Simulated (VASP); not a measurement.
Computed with r2SCAN meta-GGA, VASP's PBE PAW potentials (set 64) (plane waves; VASP).

VASP ran on this input.

### INCAR
```
ENCUT  =  520
ISIF  =  3
NSW  =  60
LMIXTAU  =  .TRUE.
EDIFFG  =  -0.02   # ionic stop
SIGMA  =  0.05
SYSTEM  =  ZnSnO3
LASPH  =  .TRUE.   # aspherical one-centre terms
IBRION  =  2   # conjugate gradients
ISMEAR  =  0   # Gaussian
PREC  =  Accurate
ALGO  =  Normal   # blocked Davidson
LMAXMIX  =  4   # l cut-off of mixed one-centre charges
EDIFF  =  1E-6
LCHARG  =  .FALSE.
LWAVE  =  .FALSE.
METAGGA  =  R2SCAN
NELM  =  100
LREAL  =  .FALSE.
```

File KPOINTS:
```
Automatic mesh
0
Gamma
5 5 5
0 0 0
```

File POSCAR:
```
ZnSnO3
1.0
  2.6551001844   1.5329232179   4.6951973555
 -2.6551004822   1.5329227021   4.6951973555
  0.0000002978  -3.0658459201   4.6951973555
Zn O Sn
2 6 2
Cart
  0.0000000000  -0.0000000000   5.1318906925
  0.0000000000  -0.0000000001   8.9537013740
 -0.8305914495  -1.6939145038   8.1902440502
  1.8822686519   0.1276439245   8.1902440502
 -1.0516772024   1.5662705791   8.1902440502
  0.8305914495   1.6939145037   5.8953480163
 -1.8822686519  -0.1276439246   5.8953480163
  1.0516772024  -1.5662705792   5.8953480163
  0.0000000000  -0.0000000000   2.1046785265
 -0.0000000000  -0.0000000001  11.9809135400
```

POTCAR, in this order: Zn O Sn_d (PBE.64 set). Program: vasp_std.

**Question.** Estimate the energy per atom (σ→0).

**Answer.** 
energy per atom (σ→0): -12.039 eV/atom

File OSZICAR:
```
...
DAV:   1    -0.120386642639E+03   -0.45895E-04   -0.11287E-01  2772   0.192E+00    0.116E-01
DAV:   2    -0.120386763104E+03   -0.12047E-03   -0.26958E-03  3024   0.451E-01    0.384E-02
DAV:   3    -0.120386774005E+03   -0.10901E-04   -0.14425E-04  3196   0.109E-01    0.229E-02
DAV:   4    -0.120386770539E+03    0.34659E-05   -0.42909E-05  3236   0.685E-02    0.600E-03
DAV:   5    -0.120386796344E+03   -0.25805E-04   -0.27901E-05  2676   0.429E-02    0.406E-03
DAV:   6    -0.120386800010E+03   -0.36662E-05   -0.47204E-06  2356   0.181E-02    0.180E-03
DAV:   7    -0.120386799887E+03    0.12327E-06   -0.47685E-07  1456   0.521E-03
   5 F= -.12038680E+03 E0= -.12038680E+03  d E =-.203813E-03
```

The structure was generated: ZnSnO3 was put into the ilmenite type (R-3), which need not be its known phase. This run relaxes it. Symmetry was kept, so distortions that lower it aren't found. The start is the result of an earlier pass.
